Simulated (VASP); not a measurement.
Calculation: PBE GGA, VASP's PBE PAW potentials (set 64) (plane waves; VASP 6.6.1).

The input files of a VASP run:

INCAR:
```
SYSTEM = CdI2
PREC = Accurate
ENCUT = 520
EDIFF = 1E-7
NELM = 100
ALGO = Normal
LREAL = .FALSE.
LASPH = .TRUE.
ISMEAR = -5
GGA = PE
LMAXMIX = 4
LWAVE = .FALSE.
LCHARG = .TRUE.
LORBIT = 11
NEDOS = 601
ISIF = 2
LEFG = .TRUE.
```

**POSCAR**
```
CdI2
1
    2.1683913082    -3.7557642234    -0.0000000000
    2.1683913082     3.7557642234     0.0000000000
    0.0000000000     0.0000000000     7.5628101493
Cd I
1 2
Direct
  1.0000000000   0.0000000000   0.0000000000
  0.3333330000   0.6666670000   0.2275839459
  0.6666670000   0.3333330000   0.7724160541
```

File KPOINTS:
```
Automatic mesh
0
G
 7 7 4
```

POTCAR, in this order: Cd I (PBE.64 set). Program: vasp_std.

Output of the run:

File OSZICAR:
```
       N       E                     dE             d eps       ncg     rms          rms(c)
DAV:   1     0.162819492576E+03    0.16282E+03   -0.11306E+04   952   0.128E+03
DAV:   2     0.347475831511E+01   -0.15934E+03   -0.15660E+03  1193   0.271E+02
DAV:   3    -0.575699949738E+01   -0.92318E+01   -0.92188E+01  1082   0.681E+01
DAV:   4    -0.591102829642E+01   -0.15403E+00   -0.15401E+00  1523   0.822E+00
DAV:   5    -0.591172373263E+01   -0.69544E-03   -0.69543E-03  1242   0.518E-01    0.585E+00
DAV:   6    -0.557762498387E+01    0.33410E+00   -0.72831E-01  1055   0.865E+00    0.500E+00
DAV:   7    -0.554903564119E+01    0.28589E-01   -0.22635E-01  1133   0.307E+00    0.215E+00
DAV:   8    -0.554891597942E+01    0.11966E-03   -0.27369E-02  1145   0.197E+00    0.388E-01
DAV:   9    -0.554882797243E+01    0.88007E-04   -0.30203E-03  1181   0.617E-01    0.113E-01
DAV:  10    -0.554884851097E+01   -0.20539E-04   -0.36868E-04  1124   0.202E-01    0.365E-02
DAV:  11    -0.554886649805E+01   -0.17987E-04   -0.40402E-05  1203   0.550E-02    0.163E-02
DAV:  12    -0.554886692862E+01   -0.43057E-06   -0.20950E-06  1344   0.121E-02    0.111E-02
DAV:  13    -0.554886675862E+01    0.17000E-06   -0.18128E-06  1163   0.121E-02    0.198E-03
DAV:  14    -0.554886676634E+01   -0.77143E-08   -0.22593E-07   918   0.500E-03
   1 F= -.55488668E+01 E0= -.55488668E+01  d E =0.000000E+00
```

OUTCAR:
```
------------------------ aborting loop because EDIFF is reached ----------------------------------------
  FORCE on cell =-STRESS in cart. coord.  units (eV):
  Direction    XX          YY          ZZ          XY          YZ          ZX
  --------------------------------------------------------------------------------------
  Total       -0.0140482     -0.0140482      0.0151026      0.0000000     -0.0000000     -0.0000000
  in kB       -0.1827179     -0.1827180      0.1964324      0.0000000     -0.0000000     -0.0000000
  external PRESSURE =      -0.0563345 kB  Pullay stress =       0.0000000 kB
  volume of cell :      123.18
      direct lattice vectors                 reciprocal lattice vectors
     2.168391308 -3.755764223  0.000000000     0.230585687 -0.133128698  0.000000000
     2.168391308  3.755764223  0.000000000     0.230585687  0.133128698  0.000000000
     0.000000000  0.000000000  7.562810149     0.000000000  0.000000000  0.132225982
  FREE ENERGIE OF THE ION-ELECTRON SYSTEM (eV)
  ---------------------------------------------------
  free  energy   TOTEN  =        -5.5488667663 eV

  energy  without entropy=       -5.5488667663  energy(sigma->0) =       -5.54886677

 total charge

# of ion       s       p       d       tot
------------------------------------------
    1        0.378   0.220   9.575  10.173
    2        1.513   2.765   0.012   4.290
    3        1.513   2.765   0.012   4.290
--------------------------------------------------
tot          3.405   5.749   9.598  18.752
```
(Selected blocks of OUTCAR.)

Without a dispersion term in the relaxation, distances and binding between the weakly bound layers, chains or molecules are unreliable, and so is what depends on them.

The compound is CdI2 in the 1T layered structure. It was relaxed first, which changed the volume by +15 %.
